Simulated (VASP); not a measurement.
All values below come from PBE GGA, VASP's PBE PAW potentials (set 64) (plane waves; VASP).

Input for VASP

**KPOINTS**
```
Automatic mesh
0
Gamma
6 6 6
0 0 0
```

### INCAR
```
NELM = 100   ! most electronic steps
EDIFF = 1E-7
LWAVE = .False.
ISMEAR = 0   ! Gaussian
GGA = PE
LREAL = .False.   ! projection in real space or not
SIGMA = 0.05
PREC = Accurate
ALGO = Normal   ! blocked Davidson
ENCUT = 480   ! plane-wave cut-off (eV)
LCHARG = .False.
SYSTEM = CsI
ISIF = 2
LASPH = .True.   ! aspherical one-centre terms
LMAXMIX = 4
```

POSCAR:
```
CsI
1
    4.6687845996     0.0000000000     0.0000000000
    0.0000000000     4.6687845996     0.0000000000
    0.0000000000     0.0000000000     4.6687845996
Cs I
1 1
Direct
  0.0000000000   0.0000000000   0.0000000000
  0.5214188506   0.5000000000   0.5000000000
```

POTCAR, in this order: Cs_sv I (PBE.64 set). Program: vasp_std.

The resulting files:

### OSZICAR
```
       N       E                     dE             d eps       ncg     rms          rms(c)
DAV:   1     0.921829765127E+02    0.92183E+02   -0.59471E+03   960   0.103E+03
DAV:   2     0.214236084690E+01   -0.90041E+02   -0.84757E+02  1424   0.160E+02
DAV:   3    -0.548546042441E+01   -0.76278E+01   -0.76091E+01  1208   0.545E+01
DAV:   4    -0.559348146182E+01   -0.10802E+00   -0.10800E+00  1180   0.810E+00
DAV:   5    -0.559479628831E+01   -0.13148E-02   -0.13148E-02  1228   0.911E-01    0.156E+00
DAV:   6    -0.546391502611E+01    0.13088E+00   -0.17620E-01  1072   0.193E+00    0.119E+00
DAV:   7    -0.543595983174E+01    0.27955E-01   -0.14900E-01  1128   0.184E+00    0.608E-01
DAV:   8    -0.543973754461E+01   -0.37777E-02   -0.10843E-02  1080   0.670E-01    0.732E-02
DAV:   9    -0.544017401195E+01   -0.43647E-03   -0.12505E-03  1172   0.222E-01    0.793E-02
DAV:  10    -0.544025666859E+01   -0.82657E-04   -0.11722E-04  1116   0.810E-02    0.131E-02
DAV:  11    -0.544025435704E+01    0.23116E-05   -0.32436E-05  1188   0.285E-02    0.516E-03
DAV:  12    -0.544025518339E+01   -0.82635E-06   -0.35517E-06  1140   0.135E-02    0.244E-03
DAV:  13    -0.544025524479E+01   -0.61392E-07   -0.11189E-07   876   0.242E-03
   1 F= -.54402552E+01 E0= -.54402552E+01  d E =-.272338E-16
```

File OUTCAR:
```
------------------------ aborting loop because EDIFF is reached ----------------------------------------
  FORCE on cell =-STRESS in cart. coord.  units (eV):
  Direction    XX          YY          ZZ          XY          YZ          ZX
  --------------------------------------------------------------------------------------
  Total        0.0186855      0.0240383      0.0240383      0.0000000      0.0000000     -0.0000000
  in kB        0.2941740      0.3784452      0.3784452      0.0000000      0.0000000     -0.0000000
  external PRESSURE =       0.3503548 kB  Pullay stress =       0.0000000 kB
  volume of cell :      101.77
      direct lattice vectors                 reciprocal lattice vectors
     4.668784600  0.000000000  0.000000000     0.214188506  0.000000000  0.000000000
     0.000000000  4.668784600  0.000000000     0.000000000  0.214188506  0.000000000
     0.000000000  0.000000000  4.668784600     0.000000000  0.000000000  0.214188506
 POSITION                                       TOTAL-FORCE (eV/Angst)
 -----------------------------------------------------------------------------------
      0.00000      0.00000      0.00000         0.052371      0.000000     -0.000000
      2.43439      2.33439      2.33439        -0.052371     -0.000000      0.000000
 -----------------------------------------------------------------------------------
    total drift:                               -0.000083     -0.000000      0.000000
  FREE ENERGIE OF THE ION-ELECTRON SYSTEM (eV)
  ---------------------------------------------------
  free  energy   TOTEN  =        -5.4402552448 eV

  energy  without entropy=       -5.4402552448  energy(sigma->0) =       -5.44025524
```
(Selected blocks of OUTCAR.)

The compound is CsI in the CsCl type structure. This cell was strained or had an atom moved on purpose.
